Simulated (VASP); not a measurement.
BiW, 2 atoms in the cell. Symmetry: Fm-3m, No. 225, cubic system. The conventional cell has a = 5.719 Å, b = 5.719 Å, c = 5.719 Å, α = 90.00°, β = 90.00°, γ = 90.00°. Around Bi (site symmetry m-3m) lie 6 W at 2.86 Å. W (site symmetry m-3m) is surrounded by 6 Bi at 2.86 Å. The cell comes from a database or a generator and needn't be the stable form of this composition.

* Program: VASP 6.6.1
* Task: single point
* Functional: PBE
* Potentials or basis: VASP PAW PBE potentials, release 64 (Bi_d, W_sv)
* Cutoff: 520 eV
* k mesh: 12 × 12 × 12
* Occupations: gaussian, width 0.1 eV
* Spin: no spin polarisation
* Dipole correction: no
* Further INCAR settings: ALGO = Normal; EDIFF = 1e-06; NBANDS = 22

Potentials or basis: VASP PAW PBE potentials, release 64 (Bi_d, W_sv).

Run with:

```console
$ cat potpaw_PBE.64/Bi_d/POTCAR potpaw_PBE.64/W_sv/POTCAR > POTCAR
$ mpirun -np 1 vasp_std > vasp.out
```

Hardware: 1 thread of AMD EPYC 9R45 96-Core Processor (Zen 5), with other jobs on the host.

Q: How long does it take, and how much memory?

A: Wall time 37 s on 1 thread of AMD EPYC 9R45 96-Core Processor (Zen 5), with other jobs on the host, peak memory 0.19 GiB. Counts: scf iterations 13, k points 72.
